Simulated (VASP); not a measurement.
# ZrBr (Fm-3m) in VASP: further runs, part 2 of 2

VASP 6.6.1. The steps go on from the part before.

### 3 Single point, PBE

This run uses another cell than the first one, of 21.73 Å³/atom.

Input file INCAR:

```
SYSTEM = ZrBr
PREC     = Accurate       ! precision mode
ENCUT    = 500            ! plane-wave cutoff, eV
EDIFF    = 1E-6           ! SCF threshold, eV
ISMEAR   = 0              ! smearing method
SIGMA    = 0.1            ! smearing width, eV
LREAL    = .FALSE.        ! projectors in reciprocal space
LASPH    = .TRUE.         ! aspherical terms in the spheres
NELM     = 120            ! most SCF steps
ALGO     = Normal         ! electronic algorithm
ISIF     = 2              ! what is computed and relaxed
LWAVE    = .FALSE.        ! write WAVECAR
LCHARG   = .FALSE.        ! write CHGCAR
GGA      = PE             ! functional
NBANDS   = 16             ! bands
GGA_COMPAT= .FALSE.
```

Input file KPOINTS:

```
Automatic mesh
0
G
  18 18 18
  0 0 0
```

Input file POSCAR:

```
ZrBr
1.0
    0.0000000000      2.7907012783      2.7907012783
    2.7907012783      0.0000000000      2.7907012783
    2.7907012783      2.7907012783      0.0000000000
Zr Br
1 1
Direct
    0.0000000000      0.0000000000      0.0000000000
    0.5000000000      0.5000000000      0.5000000000
```

Potentials or basis: VASP PAW PBE potentials, release 64 (Zr_sv, Br).

On the command line:

```
$ cat potpaw_PBE.64/Zr_sv/POTCAR potpaw_PBE.64/Br/POTCAR > POTCAR
$ mpirun -np 1 vasp_std > vasp.out
```

OUTCAR:

```text
SYSTEM = ZrBr
   PREC = Accurate
   ENCUT = 500
   EDIFF = 1E-6
   ISMEAR = 0
   LREAL = .FALSE.
   LASPH = .TRUE.
   NELM = 120
   ISIF = 2
   GGA = PE

 ion  position               nearest neighbor table
   1  0.000  0.000  0.000-   2 2.79   2 2.79   2 2.79   2 2.79   2 2.79   2 2.79
   2  0.500  0.500  0.500-   1 2.79   1 2.79   1 2.79   1 2.79   1 2.79   1 2.79

  LATTYP: Found a face centered cubic cell.
 ALAT       =     5.5814025566

  Lattice vectors:

 A1 = (   0.0000000000,   2.7907012783,   2.7907012783)
 A2 = (   2.7907012783,   0.0000000000,   2.7907012783)
 A3 = (   2.7907012783,   2.7907012783,   0.0000000000)

Analysis of symmetry for initial positions (statically):
=====================================================================
 Subroutine PRICEL returns:
 Original cell was already a primitive cell.

 Routine SETGRP: Setting up the symmetry group for a
 face centered cubic supercell.

 Subroutine GETGRP returns: Found 48 space group operations
 (whereof 48 operations were pure point group operations)
 out of a pool of 48 trial point group operations.

The static configuration has the point symmetry O_h .

Analysis of symmetry for dynamics (positions and initial velocities):
=====================================================================
[... 164 lines left out ...]
 Fermi energy:         9.4024563668

 k-point     1 :       0.0000    0.0000    0.0000
  band No.  band energies     occupation
      1     -40.6686      2.00000
      2     -18.7139      2.00000
      3     -18.7139      2.00000
      4     -18.7139      2.00000
      5      -9.7154      2.00000
      6       3.6378      2.00000
[... 433 lines left out ...]
      3     -18.7268      2.00000
      4     -18.7177      2.00000
      5      -9.3709      2.00000
      6       1.7950      2.00000
[... 8 lines left out ...]
     15      15.9064      0.00000
     16      17.0522      0.00000

 [... further k-points ...]

------------------------ aborting loop because EDIFF is reached ----------------------------------------

  FORCE on cell =-STRESS in cart. coord.  units (eV):
  Direction    XX          YY          ZZ          XY          YZ          ZX
  --------------------------------------------------------------------------------------
  -------------------------------------------------------------------------------------
  Total        0.0163272      0.0163272      0.0163272      0.0000000      0.0000000      0.0000000
  in kB        0.6018004      0.6018004      0.6018004      0.0000000      0.0000000      0.0000000
  external PRESSURE =       0.6018004 kB  Pullay stress =       0.0000000 kB

 VOLUME and BASIS-vectors are now :
 -----------------------------------------------------------------------------
  energy-cutoff  :      500.00
  volume of cell :       43.47
      direct lattice vectors                 reciprocal lattice vectors
     0.000000000  2.790701278  2.790701278    -0.179166435  0.179166435  0.179166435
     2.790701278  0.000000000  2.790701278     0.179166435 -0.179166435  0.179166435
     2.790701278  2.790701278  0.000000000     0.179166435  0.179166435 -0.179166435

 POSITION                                       TOTAL-FORCE (eV/Angst)
 -----------------------------------------------------------------------------------
      0.00000      0.00000      0.00000        -0.000000      0.000000     -0.000000
      2.79070      2.79070      2.79070         0.000000     -0.000000      0.000000
 -----------------------------------------------------------------------------------
    total drift:                               -0.000000      0.000000      0.000000

  FREE ENERGIE OF THE ION-ELECTRON SYSTEM (eV)
  ---------------------------------------------------
  free  energy   TOTEN  =        -9.9455352788 eV

  energy  without entropy=       -9.9348501848  energy(sigma->0) =       -9.94019273
```

OSZICAR:

```text
N       E                     dE             d eps       ncg     rms          rms(c)
DAV:   1     0.136223050169E+03    0.13622E+03   -0.94194E+03  6240   0.107E+03
DAV:   2    -0.430917664265E+01   -0.14053E+03   -0.13689E+03  8464   0.281E+02
DAV:   3    -0.100758041238E+02   -0.57666E+01   -0.57282E+01  9544   0.518E+01
DAV:   4    -0.101882801359E+02   -0.11248E+00   -0.11241E+00  8184   0.630E+00
DAV:   5    -0.101899329251E+02   -0.16528E-02   -0.16528E-02  9008   0.613E-01    0.128E+01
DAV:   6    -0.996649240015E+01    0.22344E+00   -0.65675E-01  7080   0.483E+00    0.554E+00
DAV:   7    -0.994695929674E+01    0.19533E-01   -0.79473E-02  8512   0.170E+00    0.141E+00
DAV:   8    -0.994555807364E+01    0.14012E-02   -0.57482E-03  7424   0.539E-01    0.255E-01
DAV:   9    -0.994553250603E+01    0.25568E-04   -0.35011E-04  8296   0.142E-01    0.585E-02
DAV:  10    -0.994553542450E+01   -0.29185E-05   -0.78422E-05  8240   0.654E-02    0.132E-02
DAV:  11    -0.994553527876E+01    0.14574E-06   -0.18460E-06  6720   0.123E-02
   1 F= -.99455353E+01 E0= -.99401927E+01  d E =-.106851E-01
```

stdout:

```text
POSCAR found type information on POSCAR ZrBr
 POSCAR found :  2 types and       2 ions
 scaLAPACK will be used
 LDA part: xc-table for (Slater+PW92), standard interpolation
 POSCAR, INCAR and KPOINTS ok, starting setup
 FFT: planning ... GRIDC
 FFT: planning ... GRID_SOFT
 FFT: planning ... GRID
 WAVECAR not read
 entering main loop
```

It took 2.7 min on 1 thread of Intel Xeon 8481C, shared host; peak memory 0.27 GiB.

What came out:

```
Free energy            : -9.9455 eV
Pressure               : 0.1 GPa
Band gap on the k mesh : zero (an odd number of electrons rules out a gap without spin polarisation)
```

Levels at points of the mesh, in eV from the Fermi level:
```csv
k point,band 7,band 8,band 9,band 10,band 11,band 12
"(0.00, 0.00, 0.00)",-5.76,-5.76,-1.40,-1.40,-1.40,-0.97
"(0.50, 0.00, 0.00)",-7.23,-7.23,0.75,0.77,0.83,0.83
"(0.50, 0.50, 0.00)",-6.48,-6.48,-3.19,0.15,1.16,1.64
```

Caveat: an odd number of electrons without spin polarisation forces a metal; a magnetic or distorted state may lie lower.
